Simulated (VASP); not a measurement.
Calculation: PBE GGA, VASP's PBE PAW potentials (set 64) (plane waves; VASP).

VASP input:

### INCAR
```
ALGO = Normal
EDIFF = 1E-6
ENCUT = 400
GGA = PE
ISIF = 2
ISMEAR = 0
ISPIN = 2
LASPH = .TRUE.
LCHARG = .FALSE.
LMAXMIX = 4
LORBIT = 10
LREAL = .FALSE.
LWAVE = .FALSE.
MAGMOM = 2*3.6 2*0.0
NELM = 100
PREC = Accurate
SIGMA = 0.01
SYSTEM = MnAs
```

File KPOINTS:
```
Automatic mesh
0
Gamma
9 9 5
0 0 0
```

File POSCAR:
```
MnAs
1
    1.8600000000    -3.2216140000     0.0000000000
    1.8600000000     3.2216140000     0.0000000000
    0.0000000000     0.0000000000     5.7000000000
Mn As
2 2
Direct
  0.0000000000   0.0000000000   0.5000000000
  0.0000000000   0.0000000000   0.0000000000
  0.3333330000   0.6666670000   0.2500000000
  0.6666670000   0.3333330000   0.7500000000
```

POTCAR, in this order: Mn_pv As (PBE.64 set). Program: vasp_std.

The moments were started parallel, and other spin orders were not tried in this run.

**Question.** Estimate the energy per atom (σ→0), cell moment, pressure, band gap (on the k-mesh).

**Answer.** 
```
Item                                                        Result
------------------------  ----------------------------------------
energy per atom (σ→0)                               -7.052 eV/atom
cell moment                                                6.31 μB
band gap (on the k-mesh)  none (metal, semimetal or under 0.01 eV)
pressure                                                 -4.46 GPa
```

File OSZICAR:
```
...
DAV:   9    -0.282013867008E+02    0.71713E-02   -0.18519E-01  4050   0.360E+00    0.139E+00
DAV:  10    -0.282049997081E+02   -0.36130E-02   -0.24847E-02  3922   0.996E-01    0.745E-01
DAV:  11    -0.282076286384E+02   -0.26289E-02   -0.79733E-03  4138   0.762E-01    0.195E-01
DAV:  12    -0.282078673612E+02   -0.23872E-03   -0.89670E-04  4386   0.234E-01    0.494E-02
DAV:  13    -0.282078674202E+02   -0.59013E-07   -0.79309E-05  3906   0.549E-02    0.264E-02
DAV:  14    -0.282078716404E+02   -0.42201E-05   -0.17616E-05  4082   0.294E-02    0.832E-03
DAV:  15    -0.282078709984E+02    0.64191E-06   -0.20635E-06  3086   0.113E-02
   1 F= -.28207871E+02 E0= -.28207804E+02  d E =-.134834E-03  mag=     6.3066
```

The compound is MnAs in the NiAs type structure. The cell was not relaxed at this level. The run is one of a series of settings (ISMEAR = 0, SIGMA = 0.01 against the base run), some of them coarse on purpose.
